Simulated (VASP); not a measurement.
All values below come from r2SCAN meta-GGA, VASP's PBE PAW potentials (set 64) (plane waves; VASP).

VASP ran on this input.

### POSCAR
```
MnCr4CdSe8
1.0
  0.0000000000   5.3627678797   5.3627678797
  5.3627678797   0.0000000000   5.3627678797
  5.3627678797   5.3627678797   0.0000000000
Mn Cr Cd Se
1 4 1 8
Cartesian
  5.3627678797   5.3627678797   5.3627678797
  6.7066728303   6.7066728303   9.3816308072
  6.7066728303   9.3816308072   6.7066728303
  9.3816308072   9.3816308072   9.3816308072
  9.3816308072   6.7066728303   6.7066728303
  2.6813839398   2.6813839398   2.6813839398
  4.1788003433   4.1788003433   1.1839675359
  4.1788003433   1.1839675359   4.1788003433
  1.1839675359   1.1839675359   1.1839675359
  1.1839675359   4.1788003433   4.1788003433
  3.9062172047   3.9062172047   6.8193185542
  3.9062172047   6.8193185542   3.9062172047
  6.8193185542   6.8193185542   6.8193185542
  6.8193185542   3.9062172047   3.9062172047
```

### INCAR
```
SYSTEM=MnCr4CdSe8
PREC=Accurate; ENCUT=400; LREAL=Auto
LASPH=.TRUE.
EDIFF=1E-6; NELM=100; ALGO=Normal
LMAXMIX=4; LMIXTAU=.TRUE.
ISMEAR=0; SIGMA=0.05
METAGGA=R2SCAN
ISPIN=2
IBRION=2; NSW=60; ISIF=3
EDIFFG=-0.02
LWAVE=.FALSE.; LCHARG=.FALSE.; LORBIT=10
```

File KPOINTS:
```
Automatic mesh
0
Gamma
4 4 4
0 0 0
```

POTCAR, in this order: Mn_pv Cr_pv Cd Se (PBE.64 set). Program: vasp_std. The INCAR's line for the spin-polarised start is left out here.

What VASP printed:

### OUTCAR
```
 ion  position               nearest neighbor table
   1  0.500  0.500  0.500-  13 2.52  12 2.52  11 2.52  14 2.52
   2  0.875  0.875  0.376-   8 2.54  10 2.54   9 2.54  13 2.57  12 2.57  14 2.57
   3  0.875  0.376  0.875-   7 2.54  10 2.54   9 2.54  13 2.57  11 2.57  14 2.57
   4  0.875  0.875  0.875-   7 2.54   8 2.54  10 2.54  11 2.57  12 2.57  14 2.57
   5  0.376  0.875  0.875-   7 2.54   8 2.54   9 2.54  13 2.57  12 2.57  11 2.57
   6  0.250  0.250  0.250-   7 2.59   8 2.59  10 2.59   9 2.59
   7  0.110  0.110  0.669-   3 2.54   5 2.54   4 2.54   6 2.59
   8  0.110  0.669  0.110-   2 2.54   5 2.54   4 2.54   6 2.59
   9  0.110  0.110  0.110-   2 2.54   3 2.54   5 2.54   6 2.59
  10  0.669  0.110  0.110-   2 2.54   3 2.54   4 2.54   6 2.59
  11  0.636  0.636  0.093-   1 2.52   4 2.57   3 2.57   5 2.57
  12  0.636  0.093  0.636-   1 2.52   4 2.57   2 2.57   5 2.57
  13  0.636  0.636  0.636-   1 2.52   2 2.57   3 2.57   5 2.57
  14  0.093  0.636  0.636-   1 2.52   4 2.57   3 2.57   2 2.57
  LATTYP: Found a face centered cubic cell.
 ALAT       =    10.7255357594
 Subroutine PRICEL returns:
 Original cell was already a primitive cell.
 Subroutine GETGRP returns: Found 24 space group operations
The static configuration has the point symmetry T_d .
The dynamic configuration has the point symmetry T_d .
The overall configuration has the point symmetry T_d .
 Subroutine INISYM returns: Found 24 space group operations
 Subroutine IBZKPT returns following result:
...
```

File OSZICAR:
```
       N       E                     dE             d eps       ncg     rms          rms(c)
DAV:   1     0.999491237745E+03    0.99949E+03   -0.55107E+04  2960   0.124E+03
DAV:   2    -0.129038802883E+03   -0.11285E+04   -0.10713E+04  2736   0.376E+02
DAV:   3    -0.246842581328E+03   -0.11780E+03   -0.11433E+03  3176   0.119E+02
DAV:   4    -0.251043829429E+03   -0.42012E+01   -0.41844E+01  3096   0.209E+01
DAV:   5    -0.251131119834E+03   -0.87290E-01   -0.87259E-01  3496   0.310E+00    0.277E+01
DAV:   6    -0.234117509094E+03    0.17014E+02   -0.10136E+02  3200   0.587E+01    0.283E+01
DAV:   7    -0.224771926945E+03    0.93456E+01   -0.19448E+01  3216   0.313E+01    0.134E+01
DAV:   8    -0.221210941613E+03    0.35610E+01   -0.47282E+00  3000   0.107E+01    0.798E+00
DAV:   9    -0.221641542822E+03   -0.43060E+00   -0.67931E-01  2976   0.358E+00    0.442E+00
DAV:  10    -0.221601806306E+03    0.39737E-01   -0.19075E-01  3416   0.173E+00    0.178E+00
DAV:  11    -0.221739409785E+03   -0.13760E+00   -0.56540E-02  3096   0.112E+00    0.123E+00
DAV:  12    -0.221764051062E+03   -0.24641E-01   -0.22952E-02  3224   0.706E-01    0.697E-01
DAV:  13    -0.221765446712E+03   -0.13956E-02   -0.52492E-03  3664   0.326E-01    0.357E-01
DAV:  14    -0.221764014292E+03    0.14324E-02   -0.17828E-03  3176   0.255E-01    0.118E-01
DAV:  15    -0.221765592268E+03   -0.15780E-02   -0.82423E-04  2888   0.135E-01    0.761E-02
DAV:  16    -0.221765583154E+03    0.91140E-05   -0.10388E-04  3416   0.371E-02    0.318E-02
DAV:  17    -0.221765583577E+03   -0.42286E-06   -0.15603E-05  3264   0.176E-02    0.145E-02
DAV:  18    -0.221765578575E+03    0.50013E-05   -0.10703E-05  2792   0.148E-02    0.102E-02
DAV:  19    -0.221765579050E+03   -0.47488E-06   -0.13103E-06  2088   0.531E-03
   1 F= -.22176558E+03 E0= -.22176558E+03  d E =-.221766E+03  mag=    17.0000
```

File OUTCAR:
```
------------------------ aborting loop because EDIFF is reached ----------------------------------------
  FORCE on cell =-STRESS in cart. coord.  units (eV):
  Direction    XX          YY          ZZ          XY          YZ          ZX
  --------------------------------------------------------------------------------------
  Total        0.0034439      0.0034439      0.0034439      0.0000000      0.0000000     -0.0000000
  in kB        0.0178880      0.0178880      0.0178880      0.0000000      0.0000000     -0.0000000
  external PRESSURE =       0.0178880 kB  Pullay stress =       0.0000000 kB
  volume of cell :      308.46
      direct lattice vectors                 reciprocal lattice vectors
     0.000000000  5.362767880  5.362767880    -0.093235436  0.093235436  0.093235436
     5.362767880  0.000000000  5.362767880     0.093235436 -0.093235436  0.093235436
     5.362767880  5.362767880  0.000000000     0.093235436  0.093235436 -0.093235436
 POSITION                                       TOTAL-FORCE (eV/Angst)
 -----------------------------------------------------------------------------------
      5.36277      5.36277      5.36277         0.000000      0.000000      0.000000
      6.70667      6.70667      9.38163        -0.005100     -0.005100      0.005100
      6.70667      9.38163      6.70667        -0.005100      0.005100     -0.005100
      9.38163      9.38163      9.38163         0.005100      0.005100      0.005100
      9.38163      6.70667      6.70667         0.005100     -0.005100     -0.005100
      2.68138      2.68138      2.68138         0.000000      0.000000      0.000000
      4.17880      4.17880      1.18397        -0.004660     -0.004660      0.004660
      4.17880      1.18397      4.17880        -0.004660      0.004660     -0.004660
      1.18397      1.18397      1.18397         0.004660      0.004660      0.004660
      1.18397      4.17880      4.17880         0.004660     -0.004660     -0.004660
      3.90622      3.90622      6.81932        -0.004075     -0.004075      0.004075
      3.90622      6.81932      3.90622        -0.004075      0.004075     -0.004075
      6.81932      6.81932      6.81932         0.004075      0.004075      0.004075
      6.81932      3.90622      3.90622         0.004075     -0.004075     -0.004075
 -----------------------------------------------------------------------------------
    total drift:                                0.000026      0.000026      0.000026
  FREE ENERGIE OF THE ION-ELECTRON SYSTEM (eV)
  ---------------------------------------------------
  free  energy   TOTEN  =      -221.7655790501 eV

  energy  without entropy=     -221.7655790501  energy(sigma->0) =     -221.76557905

 total charge

# of ion       s       p       d       tot
------------------------------------------
    1        0.277   6.199   4.875  11.351
    2        0.395   6.242   4.007  10.644
    3        0.395   6.242   4.007  10.644
    4        0.395   6.242   4.007  10.644
    5        0.395   6.242   4.007  10.644
    6        0.439   0.331   9.559  10.329
    7        1.441   2.475   0.034   3.951
    8        1.441   2.475   0.034   3.951
    9        1.441   2.475   0.034   3.951
   10        1.441   2.475   0.034   3.951
   11        1.438   2.479   0.031   3.948
   12        1.438   2.479   0.031   3.948
   13        1.438   2.479   0.031   3.948
   14        1.438   2.479   0.031   3.948
--------------------------------------------------
tot         13.814  51.315  30.721  95.850

 magnetization (x)

# of ion       s       p       d       tot
------------------------------------------
    1        0.044   0.054   4.249   4.347
    2        0.079   0.047   3.043   3.168
    3        0.079   0.047   3.043   3.168
    4        0.079   0.047   3.043   3.168
    5        0.079   0.047   3.043   3.168
    6        0.011   0.010  -0.007   0.014
    7       -0.004  -0.119   0.010  -0.113
    8       -0.004  -0.119   0.010  -0.113
    9       -0.004  -0.119   0.010  -0.113
   10       -0.004  -0.119   0.010  -0.113
   11       -0.001  -0.115   0.015  -0.102
   12       -0.001  -0.115   0.015  -0.102
   13       -0.001  -0.115   0.015  -0.102
   14       -0.001  -0.115   0.015  -0.102
--------------------------------------------------
tot          0.347  -0.686  16.513  16.174

 reached required accuracy - stopping structural energy minimisation
```
(Selected blocks of OUTCAR.)

The run starts ferromagnetic, with the Mn and Cr moments parallel, and stays so. A ferrimagnetic order, with Mn antiparallel to Cr, may lie lower and isn't compared here.

The structure comes from a computed database's MnCr4CdSe8 entry (F-43m); how it stands against other phases isn't given here. It was relaxed first. The start is the result of an earlier pass.
